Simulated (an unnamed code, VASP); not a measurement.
# InGaAs2: VASP beside the unnamed code, part 2 of 2

Wanted: the spread between two codes on one cell, functional and k mesh. The cell is generated by rule, not measured, and may not be a known phase. The cell is taken from a series of runs on this material, whose earlier steps may have relaxed, scaled, displaced or heated it; both programs get it as it stands.

VASP 6.6.1 and the unnamed code.

So far: Starting point; the unnamed code: relaxation of cell and atoms, LDA.

### 3. VASP: relaxation of cell and atoms, LDA

Level of this step: LDA; plane waves and PAW (In_d, As, Ga_d); invented cell (VASP).

The same cell, functional (in two slightly different forms), mesh and smearing now go to VASP, with its own data sets and cutoff.

Lines of VASP's logs that name or quote its potential files are left out.

File INCAR:

```
SYSTEM = InGaAs2
PREC = Accurate
ENCUT = 500
EDIFF = 1E-07
NELM = 120
ISMEAR = 0
SIGMA = 0.02
LREAL = .FALSE.
ALGO = Normal
GGA = PW92
NBANDS = 111
LORBIT = 11
LWAVE = .FALSE.
LCHARG = .FALSE.
ISIF = 3
IBRION = 2
NSW = 80
EDIFFG = -0.005
LASPH = .TRUE.
GGA_COMPAT = .FALSE.
NELMIN = 4
KPAR = 4
```

File POSCAR:

```
InGaAs2
1.0
    4.1038730000      0.0000000000      0.0000000000
    0.0000000000      4.1038730000      0.0000000000
    0.0000000000      0.0000000000     29.2225230000
In As Ga
5 10 5
Direct
    0.0000000000      0.0000000000      0.9854335644
    0.5000000000      0.5000000000      0.0926765290
    0.0000000000      0.0000000000      0.2000000137
    0.5000000000      0.5000000000      0.3073234984
    0.0000000000      0.0000000000      0.4145664630
    0.5000000000      0.0000000000      0.0390367389
    0.0000000000      0.5000000000      0.1463376554
    0.5000000000      0.0000000000      0.2536623720
    0.0000000000      0.5000000000      0.3609632885
    0.5000000000      0.0000000000      0.4685709547
    0.0000000000      0.5000000000      0.5609541140
    0.5000000000      0.0000000000      0.6536647606
    0.0000000000      0.5000000000      0.7463352668
    0.5000000000      0.0000000000      0.8390459134
    0.0000000000      0.5000000000      0.9314290727
    0.5000000000      0.5000000000      0.5145411469
    0.0000000000      0.0000000000      0.6073071104
    0.5000000000      0.5000000000      0.7000000137
    0.0000000000      0.0000000000      0.7926929170
    0.5000000000      0.5000000000      0.8854588805
```

File KPOINTS:

```
Automatic mesh
0
Gamma
8 8 1
0 0 0
```

The projector-augmented-wave data sets are In_d, As and Ga_d (LDA family, release 64).

Launch:

```
$ mpirun -np 4 vasp_std
```

Numbers of over 12 decimals in the logs are rounded to 6 here.

Output:

```text
[banner, memory and clock lines left out]
running    4 mpi-ranks, on    1 nodes
 distrk:  each k-point on    1 cores,    4 groups
 distr:  one band on    1 cores,    1 groups

 POSCAR found type information on POSCAR InAsGa
 POSCAR found :  3 types and      20 ions
|                                                                             |
|               ----> ADVICE to this user running VASP <----                  |
|                                                                             |
|     You have a (more or less) 'large supercell' and for larger cells it     |
|     might be more efficient to use real-space projection operators.         |
|     Therefore, try LREAL= Auto in the INCAR file.                           |
|     Mind: For very accurate calculation, you might also keep the            |
|     reciprocal projection scheme (i.e. LREAL=.FALSE.).                      |
|                                                                             |

|                                                                             |
|               ----> ADVICE to this user running VASP <----                  |
|                                                                             |
|     You enforced a specific xc type in the INCAR file but a different       |
|     [... a line on the potential file left out ...]
|     I HOPE YOU KNOW WHAT YOU ARE DOING!                                     |
|                                                                             |

 LDA part: xc-table for (Slater(with rela. corr.)+PW92), standard interpolation
 POSCAR, INCAR and KPOINTS ok, starting setup
 FFT: planning ... GRIDC
 FFT: planning ... GRID_SOFT
 FFT: planning ... GRID
 WAVECAR not read
 entering main loop
       N       E                     dE             d eps       ncg     rms          rms(c)
DAV:   1     0.199181055482E+04    0.19918E+04   -0.72617E+04  3501   0.202E+03
DAV:   2     0.356328340710E+03   -0.16355E+04   -0.15753E+04  3362   0.599E+02
DAV:   3    -0.493887159040E+02   -0.40572E+03   -0.38313E+03  3837   0.243E+02
DAV:   4    -0.933532972257E+02   -0.43965E+02   -0.43130E+02  4068   0.752E+01
DAV:   5    -0.955961549488E+02   -0.22429E+01   -0.22236E+01  4652   0.184E+01    0.154E+01
DAV:   6    -0.932934633548E+02    0.23027E+01   -0.40013E+00  4501   0.138E+01    0.716E+00
DAV:   7    -0.929192250819E+02    0.37424E+00   -0.22197E+00  4828   0.446E+00    0.188E+00
DAV:   8    -0.928915047569E+02    0.27720E-01   -0.36682E-01  4414   0.390E+00    0.110E+00
DAV:   9    -0.928915538658E+02   -0.49109E-04   -0.29310E-02  4388   0.819E-01    0.821E-01
DAV:  10    -0.928865361887E+02    0.50177E-02   -0.11043E-02  4726   0.784E-01    0.398E-01
DAV:  11    -0.928860812704E+02    0.45492E-03   -0.53354E-03  4846   0.436E-01    0.830E-02
DAV:  12    -0.928861478237E+02   -0.66553E-04   -0.77856E-04  3926   0.186E-01    0.912E-02
DAV:  13    -0.928861611658E+02   -0.13342E-04   -0.16231E-04  5597   0.581E-02    0.786E-02
DAV:  14    -0.928861617857E+02   -0.61989E-06   -0.16030E-05  4598   0.429E-02    0.425E-02
DAV:  15    -0.928861604101E+02    0.13756E-05   -0.14140E-05  4716   0.255E-02    0.109E-02
DAV:  16    -0.928861600407E+02    0.36940E-06   -0.29579E-06  4300   0.164E-02    0.437E-03
DAV:  17    -0.928861600787E+02   -0.37999E-07   -0.91265E-07  3020   0.411E-03
   1 F= -.92886160E+02 E0= -.92885982E+02  d E =-.928862E+02
 curvature:   0.00 expect dE= 0.000E+00 dE for cont linesearch  0.000E+00
 trial: gam= 0.00000 g(F)=  0.991E-06 g(S)=  0.230E-02 ort = 0.000E+00 (trialstep = 0.100E+01)
 search vector abs. value=  0.230E-02
 bond charge predicted
       N       E                     dE             d eps       ncg     rms          rms(c)
DAV:   1    -0.929126865194E+02   -0.26526E-01   -0.54235E-01  4652   0.574E+00    0.964E-01
DAV:   2    -0.928918499333E+02    0.20837E-01   -0.51966E-02  4685   0.201E+00    0.402E-01
DAV:   3    -0.928872707080E+02    0.45792E-02   -0.11419E-02  4740   0.842E-01    0.131E-01
DAV:   4    -0.928871281755E+02    0.14253E-03   -0.96782E-04  3585   0.164E-01    0.111E-01
DAV:   5    -0.928869924609E+02    0.13571E-03   -0.88450E-05  4588   0.668E-02    0.724E-02
DAV:   6    -0.928869251786E+02    0.67282E-04   -0.31705E-05  4233   0.588E-02    0.225E-02
DAV:   7    -0.928869244240E+02    0.75455E-06   -0.13038E-05  4237   0.346E-02    0.139E-02
DAV:   8    -0.928869245571E+02   -0.13306E-06   -0.30916E-06  3783   0.165E-02    0.688E-03
DAV:   9    -0.928869246010E+02   -0.43961E-07   -0.11959E-06  4533   0.853E-03    0.152E-02
DAV:  10    -0.928869244917E+02    0.10928E-06   -0.59104E-07  2853   0.772E-03    0.362E-03
DAV:  11    -0.928869245021E+02   -0.10379E-07   -0.11751E-07  2436   0.161E-03
   2 F= -.92886925E+02 E0= -.92886747E+02  d E =-.764423E-03
 trial-energy change:   -0.000764  1 .order   -0.000670   -0.002301    0.000960
 step:   0.7390(harm=  0.7055)  dis= 0.00011  next Energy=   -92.887048 (dE=-0.888E-03)
 bond charge predicted
       N       E                     dE             d eps       ncg     rms          rms(c)
DAV:   1    -0.928888150207E+02   -0.18905E-02   -0.36800E-02  4652   0.149E+00    0.253E-01
DAV:   2    -0.928873872796E+02    0.14277E-02   -0.35830E-03  4678   0.533E-01    0.105E-01
DAV:   3    -0.928870771685E+02    0.31011E-03   -0.76788E-04  4740   0.218E-01    0.345E-02
DAV:   4    -0.928870675972E+02    0.95713E-05   -0.66495E-05  3591   0.427E-02    0.294E-02
DAV:   5    -0.928870585616E+02    0.90356E-05   -0.57235E-06  4612   0.175E-02    0.196E-02
DAV:   6    -0.928870535538E+02    0.50078E-05   -0.23420E-06  4089   0.146E-02    0.693E-03
DAV:   7    -0.928870534884E+02    0.65345E-07   -0.96039E-07  3444   0.870E-03
   3 F= -.92887053E+02 E0= -.92886876E+02  d E =-.893410E-03
 curvature:  -0.35 expect dE=-0.189E-05 dE for cont linesearch -0.964E-06
 trial: gam= 0.00000 g(F)=  0.250E-05 g(S)=  0.292E-05 ort =-0.798E-04 (trialstep = 0.948E+00)
 search vector abs. value=  0.542E-05
 reached required accuracy - stopping structural energy minimisation
```

Hardware: 4 MPI ranks of AMD EPYC 7R43 (Zen 3), shared host.

OUTCAR, selected parts (step 3):

```text
ion  position               nearest neighbor table
   1  0.000  0.000  0.985-   6 2.58   6 2.58  15 2.59  15 2.59
   2  0.500  0.500  0.093-   6 2.58   6 2.58   7 2.58   7 2.58
   3  0.000  0.000  0.200-   7 2.58   7 2.58   8 2.58   8 2.58
   4  0.500  0.500  0.307-   9 2.58   9 2.58   8 2.58   8 2.58
   5  0.000  0.000  0.415-   9 2.58   9 2.58  10 2.59  10 2.59
   6  0.500  0.000  0.039-   1 2.58   1 2.58   2 2.58   2 2.58
   7  0.000  0.500  0.146-   2 2.58   2 2.58   3 2.58   3 2.58
   8  0.500  0.000  0.254-   4 2.58   4 2.58   3 2.58   3 2.58
   9  0.000  0.500  0.361-   5 2.58   5 2.58   4 2.58   4 2.58
  10  0.500  0.000  0.469-  16 2.45  16 2.45   5 2.59   5 2.59
  11  0.000  0.500  0.561-  17 2.46  17 2.46  16 2.46  16 2.46
  12  0.500  0.000  0.654-  18 2.46  18 2.46  17 2.46  17 2.46
  13  0.000  0.500  0.746-  18 2.46  18 2.46  19 2.46  19 2.46
  14  0.500  0.000  0.839-  19 2.46  19 2.46  20 2.46  20 2.46
  15  0.000  0.500  0.931-  20 2.45  20 2.45   1 2.59   1 2.59
  16  0.500  0.500  0.515-  10 2.45  10 2.45  11 2.46  11 2.46
  17  0.000  0.000  0.607-  11 2.46  11 2.46  12 2.46  12 2.46
  18  0.500  0.500  0.700-  12 2.46  12 2.46  13 2.46  13 2.46
  19  0.000  0.000  0.793-  14 2.46  14 2.46  13 2.46  13 2.46
  20  0.500  0.500  0.885-  15 2.45  15 2.45  14 2.46  14 2.46

  LATTYP: Found a simple tetragonal cell.
 ALAT       =     4.1038730000
 C/A-ratio  =     7.1207181606

 Subroutine GETGRP returns: Found  8 space group operations
 (whereof  4 operations were pure point group operations)

The static configuration has the point symmetry C_2v.
 The point group associated with its full space group is D_2d.

 Found     15 irreducible k-points:

   k-points           NKPTS =     15   k-points in BZ     NKDIM =     15   number of bands    NBANDS=    111

   dimension x,y,z NGX =    30 NGY =   30 NGZ =  216
   dimension x,y,z NGXF=    60 NGYF=   60 NGZF=  432

   ENCUT  =  500.0 eV  36.75 Ry    6.06 a.u.   7.48  7.48 53.28*2*pi/ulx,y,z

   NELECT =     180.0000    total number of electrons

 k-points in reciprocal lattice and weights: Automatic mesh
   0.00000000  0.00000000  0.00000000       0.016
   0.12500000  0.00000000  0.00000000       0.062
   0.25000000  0.00000000  0.00000000       0.062
   0.37500000  0.00000000  0.00000000       0.062
   0.50000000  0.00000000  0.00000000       0.031
   0.12500000  0.12500000  0.00000000       0.062
   0.25000000  0.12500000  0.00000000       0.125
   0.37500000  0.12500000  0.00000000       0.125
   0.50000000  0.12500000  0.00000000       0.062
[...]
0.50000000  0.37500000  0.00000000       0.062
   0.50000000  0.50000000  0.00000000       0.016

 average (electrostatic) potential at core
       1 -96.2002       2 -96.2129       3 -96.2146       4 -96.2129       5 -96.2002
       6 -53.1791       7 -53.1813       8 -53.1813       9 -53.1790      10 -53.2680
      11 -53.3576      12 -53.3565      13 -53.3565      14 -53.3577      15 -53.2680
      16 -67.1076      17 -67.0864      18 -67.0865      19 -67.0864      20 -67.1076

 E-fermi :   4.3644

 k-point     1 :       0.0000    0.0000    0.0000
  band No.  band energies     occupation
    ...
     87       3.9438      2.00000
     88       4.2110      2.00000
     89       4.2527      2.00000
     90       4.3644      1.00229
     91       4.3644      1.00174
     92       5.2950      0.00000
     93       5.3024      0.00000
     94       5.6377      0.00000
     95       5.6860      0.00000
     96       5.8076      0.00000
    ...

 k-point     2 :       0.1250    0.0000    0.0000
  band No.  band energies     occupation
    ...
     86       3.7859      2.00000
     87       3.9362      2.00000
     88       3.9421      2.00000
     89       4.0686      2.00000
     90       4.3179      1.99899
     91       5.4564      0.00000
     92       5.5552      0.00000
     93       5.6556      0.00000
     94       5.7471      0.00000
     95       5.8287      0.00000
    ...

 k-point     3 :       0.2500    0.0000    0.0000
  band No.  band energies     occupation
    ...
     86       3.5605      2.00000
     87       3.5964      2.00000
     88       3.6649      2.00000
     89       3.8828      2.00000
     90       4.1690      2.00000
     91       5.5253      0.00000
     92       5.5798      0.00000
     93       5.7938      0.00000
     94       5.8863      0.00000
     95       5.9074      0.00000
    ...

  Total       -0.0182192     -0.0182192     -0.0233612      0.0000000      0.0000000      0.0000000
  in kB       -0.0591326     -0.0591326     -0.0758213      0.0000000      0.0000000      0.0000000
  external PRESSURE =      -0.0646955 kB  Pullay stress =       0.0000000 kB

  energy-cutoff  :      500.00
  volume of cell :      493.64
      direct lattice vectors                 reciprocal lattice vectors
     4.107976545  0.000000000  0.000000000     0.243428848  0.000000000  0.000000000
     0.000000000  4.107976545  0.000000000     0.000000000  0.243428848  0.000000000
     0.000000000  0.000000000 29.252171164     0.000000000  0.000000000  0.034185497

 POSITION                                       TOTAL-FORCE (eV/Angst)
 -----------------------------------------------------------------------------------
      0.00000      0.00000     28.82608         0.000000      0.000000      0.000791
      2.05399      2.05399      2.71100         0.000000      0.000000      0.000155
      0.00000      0.00000      5.85043         0.000000      0.000000      0.000000
      2.05399      2.05399      8.98987         0.000000      0.000000     -0.000155
      0.00000      0.00000     12.12696         0.000000      0.000000     -0.000791
      2.05399      0.00000      1.14192         0.000000      0.000000      0.000206
      0.00000      2.05399      4.28070         0.000000      0.000000      0.000096
      2.05399      0.00000      7.42017         0.000000      0.000000     -0.000096
      0.00000      2.05399     10.55895         0.000000      0.000000     -0.000206
      2.05399      0.00000     13.70660         0.000000      0.000000     -0.004943
      0.00000      2.05399     16.40912         0.000000      0.000000     -0.000012
      2.05399      0.00000     19.12111         0.000000      0.000000     -0.000033
      0.00000      2.05399     21.83193         0.000000      0.000000      0.000033
      2.05399      0.00000     24.54392         0.000000      0.000000      0.000012
      0.00000      2.05399     27.24644         0.000000      0.000000      0.004943
      2.05399      2.05399     15.05144         0.000000      0.000000     -0.000874
      0.00000      0.00000     17.76505         0.000000      0.000000     -0.000252
      2.05399      2.05399     20.47652         0.000000      0.000000      0.000000
      0.00000      0.00000     23.18799         0.000000      0.000000      0.000252
      2.05399      2.05399     25.90160         0.000000      0.000000      0.000874
 -----------------------------------------------------------------------------------
    total drift:                                0.000000      0.000000     -0.000105

  FREE ENERGIE OF THE ION-ELECTRON SYSTEM (eV)
  ---------------------------------------------------
  free  energy   TOTEN  =       -92.8870534884 eV

  energy  without entropy=      -92.8866977046  energy(sigma->0) =      -92.88687560

 reached required accuracy - stopping structural energy minimisation

 total charge
# of ion       s       p       d       tot
------------------------------------------
    1        0.867   0.785   9.889  11.541
    2        0.866   0.781   9.891  11.538
    3        0.866   0.781   9.891  11.538
    4        0.866   0.781   9.891  11.538
    5        0.867   0.785   9.889  11.541
    6        1.227   1.592   0.025   2.844
    7        1.227   1.591   0.025   2.843
    8        1.227   1.591   0.025   2.843
    9        1.227   1.592   0.025   2.844
   10        1.224   1.587   0.027   2.838
   11        1.222   1.579   0.030   2.831
   12        1.222   1.580   0.030   2.831
   13        1.222   1.580   0.030   2.831
   14        1.222   1.579   0.030   2.831
   15        1.224   1.587   0.027   2.838
   16        0.896   0.784   9.992  11.673
   17        0.897   0.789   9.990  11.675
   18        0.897   0.788   9.990  11.676
   19        0.897   0.789   9.990  11.675
   20        0.896   0.784   9.992  11.673
--------------------------------------------------
tot         21.059  23.703  99.680 144.442

[... 3 further parts left out ...]
```

CONTCAR:

```
InGaAs2
   1.00000000000000
     4.1079765452390822    0.0000000000000000    0.0000000000000000
     0.0000000000000000    4.1079765452390822    0.0000000000000000
     0.0000000000000000    0.0000000000000000   29.2521711641531112
  In              As              Ga
     5    10     5
Direct
     0.0000000000000000    0.0000000000000000    0.9854337068698648
     0.5000000000000000    0.5000000000000000    0.0926767905297791
     0.0000000000000000    0.0000000000000000    0.2000000136999986
     0.5000000000000000    0.5000000000000000    0.3073232368702253
     0.0000000000000000    0.0000000000000000    0.4145663205301325
     0.5000000000000000    0.0000000000000000    0.0390369972868851
     0.0000000000000000    0.5000000000000000    0.1463377477990297
     0.5000000000000000    0.0000000000000000    0.2536622796009746
     0.0000000000000000    0.5000000000000000    0.3609630301131194
     0.5000000000000000    0.0000000000000000    0.4685670763446320
     0.0000000000000000    0.5000000000000000    0.5609540690886293
     0.5000000000000000    0.0000000000000000    0.6536647524783866
     0.0000000000000000    0.5000000000000000    0.7463352749216178
     0.5000000000000000    0.0000000000000000    0.8390459583113680
     0.0000000000000000    0.5000000000000000    0.9314329510553654
     0.5000000000000000    0.5000000000000000    0.5145408725927636
     0.0000000000000000    0.0000000000000000    0.6073069955650420
     0.5000000000000000    0.5000000000000000    0.7000000136999986
     0.0000000000000000    0.0000000000000000    0.7926930318349553
     0.5000000000000000    0.5000000000000000    0.8854591548072408
```

The k-mesh is coarse for a metal. The run keeps the 8 symmetry operations of its start, so it cannot find a distortion of lower symmetry.

### 4. Side by side

Known differences besides the potentials themselves: the data sets differ in valence electrons: 280 a cell in the unnamed code, 180 in VASP; the data sets hold 280 valence electrons in the unnamed code (PAW soft_1 files) and 180 in VASP; the cutoff is 420 eV in the unnamed code and 500 eV in VASP; VASP's log shows a relativistic correction to its local exchange, the unnamed code's none. Total energies have different zeros and are not compared.

Compared:

| quantity | unnamed code | VASP | difference |
| --- | --- | --- | --- |
| volume (Å³) | 492.16 | 493.64 | -0.30 % |
| edge a after relaxation, in the typed setting (Å) | 4.104 | 4.108 | -0.10 % |
| edge c after relaxation, in the typed setting (Å) | 29.223 | 29.252 | -0.10 % |

### 5. What came out

```yaml
difference_in_volume_relaxation_of_cell_and_atoms_lda: -0.30 %
```

**Reading.** The difference in volume is -0.30 % (relaxation of cell and atoms, LDA), within the 1.2 % picked in this series as the mark of a large difference, as far as the stopping tolerances let one tell. How closely two codes agree says nothing of how well the functional describes the real material.

[Lines on the potential files, build, host, timing and source positions are cut from VASP's logs without a mark.]

[Logs are printed without paths, hosts, clocks, repeated set-up lines and the standing remarks that a program may print on its own settings, such as how far it seeks lower states.]

[Hosts, paths, dates, database ids (printed as entryN), source tags and the programs' standing remarks are cut or masked in the printed files.]
